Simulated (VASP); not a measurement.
Consider the following.

```
CELL_PARAMETERS angstrom
      1.47368     0.85083     6.06252
     -1.47368     0.85083     6.06252
      0.00000    -1.70166     6.06252
ATOMIC_POSITIONS crystal
  Cr 0.50000 0.50000 0.50000
  Au 0.00000 0.00000 0.00000
  O  0.88674 0.88674 0.88674
  O  0.11326 0.11326 0.11326
```

Method: LDA (Ceperley-Alder, Perdew-Zunger), VASP's LDA PAW potentials (set 64) (plane waves; VASP). Run with 520 eV cut-off, Gaussian smearing of 0.050 eV, potentials Cr_pv Au O.

The run has a spin-polarised start. Other spin orders were not tried in this run. Unless said otherwise, spin-orbit coupling is left out, though it shifts the bands of the heavy elements here.

**Question.** What does the run give for the cell moment, band gap (along the path) with the smallest direct gap where there is one?

**Answer.** 
```json
{
 "band gap (along the path)": "0.17 eV",
 "smallest direct gap (along the path)": "0.84 eV",
 "cell_moment": "3.00 μB"
}
```

The structure comes from a computed database's CrAuO2 entry (R-3m); how it stands against other phases isn't given here. It was relaxed first, which changed the volume by -5 %.
